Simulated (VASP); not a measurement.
Method: LDA (Ceperley-Alder, Perdew-Zunger), VASP's LDA PAW potentials (set 64) (plane waves; VASP 6.6.1).

The input files of a VASP run:

File KPOINTS:
```
Automatic mesh
0
Gamma
11 11 11
0 0 0
```

File POSCAR:
```
CoSi2
1.0
  0.0000000000   2.5044811889   2.5044811889
  2.5044811889   0.0000000000   2.5044811889
  2.5044811889   2.5044811889   0.0000000000
Co Si
1 2
Cartesian
  2.5044811889   2.5044811889   0.0000000000
  1.2522405944   1.2522405944   1.2522405944
  3.7567217833   3.7567217833   3.7567217833
```

### INCAR
```
LASPH=.TRUE.   ! aspherical one-centre terms
ENCUT=500   ! plane-wave cut-off (eV)
LREAL=.FALSE.   ! projection in real space or not
ISIF=3
SIGMA=0.1   ! width (eV)
LWAVE=.FALSE.
PREC=Accurate
ALGO=Normal   ! blocked Davidson
EDIFFG=-0.02   ! ionic stop
LCHARG=.FALSE.
NSW=40   ! most ionic steps
SYSTEM=CoSi2
IBRION=2   ! conjugate gradients
ISMEAR=1   ! Methfessel-Paxton
PSTRESS=450
LMAXMIX=4
NELM=100   ! most electronic steps
EDIFF=1E-6
```

POTCAR, in this order: Co Si (LDA.64 set). Program: vasp_std.

Task: Predict the energy per atom (σ→0, without the pressure–volume term) and band gap (on the k-mesh).

Result: 
The energy per atom (σ→0) is -7096 meV/atom and the band gap (on the k-mesh) is none (metal, semimetal or under 0.01 eV).

File OSZICAR:
```
...
DAV:   8    -0.213064943483E+02    0.11277E+00   -0.56309E-01  1584   0.861E+00    0.133E+00
DAV:   9    -0.212892651595E+02    0.17229E-01   -0.62556E-02  1844   0.559E+00    0.424E-01
DAV:  10    -0.212890997676E+02    0.16539E-03   -0.39480E-03  1556   0.609E-01    0.194E-01
DAV:  11    -0.212890608132E+02    0.38954E-04   -0.17607E-04  1828   0.222E-01    0.639E-02
DAV:  12    -0.212890538538E+02    0.69593E-05   -0.52726E-05  2004   0.100E-01    0.338E-02
DAV:  13    -0.212890510902E+02    0.27636E-05   -0.45656E-06  1552   0.209E-02    0.499E-03
DAV:  14    -0.212890509767E+02    0.11356E-06   -0.47734E-07   800   0.101E-02
   1 F= -.12464650E+02 E0= -.12465056E+02  d E =-.124646E+02
```

The compound is CoSi2 in the fluorite structure. It was relaxed first under an external pressure of 45 GPa. F and E0 in the last line of OSZICAR include the pressure–volume term, while the energies in the DAV lines don't. The run is not spin-polarised, so no magnetic state was tried. The electron count is odd and the run is not spin-polarised, which forces a metal.
